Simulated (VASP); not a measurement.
Here is a VASP 6.6.1 calculation.

Contents of INCAR:

```
SYSTEM = TiGe
PREC = Accurate
ENCUT = 520
EDIFF = 1E-6
ISMEAR = 0
SIGMA = 0.1
LREAL = .False.
LASPH = .True.
NELM = 100
ALGO = Normal
ISIF = 2
LWAVE = .False.
LCHARG = .False.
GGA = PS
NBANDS = 20
```

The input KPOINTS:

```
Automatic mesh
0
Gamma
  6 6 6
  0 0 0
```

The input POSCAR:

```
TiGe
1.0
    0.0000000000      2.8808131461      2.8808131461
    2.8808131461      0.0000000000      2.8808131461
    2.8808131461      2.8808131461      0.0000000000
Ti Ge
1 1
Direct
    0.0000000000      0.0000000000      0.0000000000
    0.2500000000      0.2500000000      0.2500000000
```

Potentials or basis: VASP PAW PBE potentials, release 64 (Ti_sv, Ge_d).

Launch:

```bash
$ cat potpaw_PBE.64/Ti_sv/POTCAR potpaw_PBE.64/Ge_d/POTCAR > POTCAR
$ mpirun -np 1 vasp_std > vasp.out
```

(1) Predict the pressure.

(2) Predict the band gap on the k mesh.

Results:

(1) 0.0 GPa.

(2) 0.16 eV, direct.

Caveat: the PAW data sets were made with another functional, which shifts forces and pressure a little.

The PBEsol single point behind this (2 atoms in its input) took 15 s of wall time on one MPI rank of Intel Xeon Platinum 8488C (Sapphire Rapids). The host was shared with other jobs.
